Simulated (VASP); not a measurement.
A convergence study with VASP on GaP (space group no. 216 when undisturbed): a few settings are varied, all else stays as given below, so the limit is that of these other settings. One atom is moved off its site, so that forces are finite.

```
GaP
1.0
    0.00000     2.73318     2.73318
    2.73318     0.00000     2.73318
    2.73318     2.73318     0.00000
Ga P
1 1
Direct
  0.00528   0.00528   0.00528
  0.25000   0.25000   0.25000
```

Method: PBE GGA, VASP's PBE PAW potentials (set 64) (plane waves; VASP). The last row used: 300 eV cut-off, 18×18×18 Γ-centred mesh shifted by (0.5, 0.5, 0.5), Fermi-Dirac smearing of 0.020 eV, potentials Ga_d P.

Gaps are read on the run's mesh, which can miss a band edge.

```json
[
 {"setting": "2×2×2 mesh", "E (eV/atom)": "-4.4910", "pressure (GPa)": "1.99", "gap on the mesh (eV)": "2.630", "irreducible k-points": "5"},
 {"setting": "3×3×3 mesh", "E (eV/atom)": "-4.5482", "pressure (GPa)": "1.65", "gap on the mesh (eV)": "1.880", "irreducible k-points": "16"},
 {"setting": "4×4×4 mesh", "E (eV/atom)": "-4.5539", "pressure (GPa)": "1.63", "gap on the mesh (eV)": "1.875", "irreducible k-points": "30"},
 {"setting": "5×5×5 mesh", "E (eV/atom)": "-4.5546", "pressure (GPa)": "1.64", "gap on the mesh (eV)": "1.675", "irreducible k-points": "58"},
 {"setting": "6×6×6 mesh", "E (eV/atom)": "-4.5548", "pressure (GPa)": "1.64", "gap on the mesh (eV)": "1.690", "irreducible k-points": "91"},
 {"setting": "7×7×7 mesh", "E (eV/atom)": "-4.5548", "pressure (GPa)": "1.64", "gap on the mesh (eV)": "1.606", "irreducible k-points": "144"},
 {"setting": "8×8×8 mesh", "E (eV/atom)": "-4.5548", "pressure (GPa)": "1.64", "gap on the mesh (eV)": "1.621", "irreducible k-points": "204"},
 {"setting": "9×9×9 mesh", "E (eV/atom)": "-4.5548", "pressure (GPa)": "1.64", "gap on the mesh (eV)": "1.576", "irreducible k-points": "290"},
 {"setting": "10×10×10 mesh", "E (eV/atom)": "-4.5548", "pressure (GPa)": "1.64", "gap on the mesh (eV)": "1.588", "irreducible k-points": "385"},
 {"setting": "11×11×11 mesh", "E (eV/atom)": "-4.5548", "pressure (GPa)": "1.64", "gap on the mesh (eV)": "1.560", "irreducible k-points": "512"},
 {"setting": "12×12×12 mesh", "E (eV/atom)": "-4.5548", "pressure (GPa)": "1.64", "gap on the mesh (eV)": "1.569", "irreducible k-points": "650"},
 {"setting": "13×13×13 mesh", "E (eV/atom)": "-4.5548", "pressure (GPa)": "1.64", "gap on the mesh (eV)": "1.551", "irreducible k-points": "826"},
 {"setting": "15×15×15 mesh", "E (eV/atom)": "-4.5548", "pressure (GPa)": "1.64", "gap on the mesh (eV)": "1.545", "irreducible k-points": "1248"},
 {"setting": "17×17×17 mesh", "E (eV/atom)": "-4.5548", "pressure (GPa)": "1.64", "gap on the mesh (eV)": "1.541", "irreducible k-points": "1794"},
 {"setting": "18×18×18 mesh", "E (eV/atom)": "-4.5548", "pressure (GPa)": "1.64", "gap on the mesh (eV)": "1.546", "irreducible k-points": "2109"}
]
```

Left out are rungs that failed or repeat a setting and relaxations that didn't move; long series are thinned to 24 rows.

The structure is a typed GaP crystal (space group no. 216). The cell was not relaxed at this level, it is distorted from the ideal structure.
